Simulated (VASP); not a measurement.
Level of theory: LDA (Ceperley-Alder, Perdew-Zunger), VASP's LDA PAW potentials (set 64) (plane waves; VASP).

Input for VASP

INCAR:
```
! general
SYSTEM =CdS
PREC   =Accurate
ENCUT  =500
LREAL  =F
LASPH  =T

! electronic loop
EDIFF  =1E-6
NELM   =100
ALGO   =Normal
LMAXMIX=4

! smearing
ISMEAR =0
SIGMA  =0.05

! ions
IBRION =2
NSW    =40
ISIF   =3
EDIFFG =-0.02
PSTRESS=300

! output
LWAVE  =F
LCHARG =F
```

File KPOINTS:
```
Automatic mesh
0
Gamma
7 7 4
0 0 0
```

### POSCAR
```
CdS
1
    1.7766130099    -3.0771581836     0.0000000000
    1.7766130099     3.0771581836     0.0000000000
    0.0000000000     0.0000000000     6.7112034737
Cd S
2 2
Direct
  0.6666670000   0.3333330000   0.5201913029
  0.3333330000   0.6666670000   0.0201913029
  0.6666670000   0.3333330000   0.8568086971
  0.3333330000   0.6666670000   0.3568086971
```

POTCAR, in this order: Cd S (LDA.64 set). Program: vasp_std.

Predict the energy per atom (σ→0), without the pressure–volume term.

```yaml
energy per atom (σ→0): -3.249 eV/atom
```

File OSZICAR:
```
...
DAV:   6    -0.130733264697E+02    0.11888E+01   -0.27052E+00  1436   0.225E+01    0.158E+01
DAV:   7    -0.130546400238E+02    0.18686E-01   -0.18730E+00  1212   0.883E+00    0.285E+00
DAV:   8    -0.129957907007E+02    0.58849E-01   -0.37055E-01  1262   0.692E+00    0.107E+00
DAV:   9    -0.129959618327E+02   -0.17113E-03   -0.36278E-02  1248   0.234E+00    0.134E-01
DAV:  10    -0.129958709552E+02    0.90877E-04   -0.10964E-03  1256   0.448E-01    0.677E-02
DAV:  11    -0.129958750416E+02   -0.40864E-05   -0.12868E-04  1230   0.929E-02    0.247E-02
DAV:  12    -0.129958753669E+02   -0.32530E-06   -0.46868E-06  1200   0.294E-02
   1 F= 0.74402977E+00 E0= 0.74402977E+00  d E =0.744030E+00
```

The compound is CdS in the wurtzite structure. It was relaxed first under an external pressure of 30 GPa, where wurtzite is not the stable phase: CdS turns to rock salt at a far lower pressure. F and E0 in the last line of OSZICAR include the pressure–volume term.
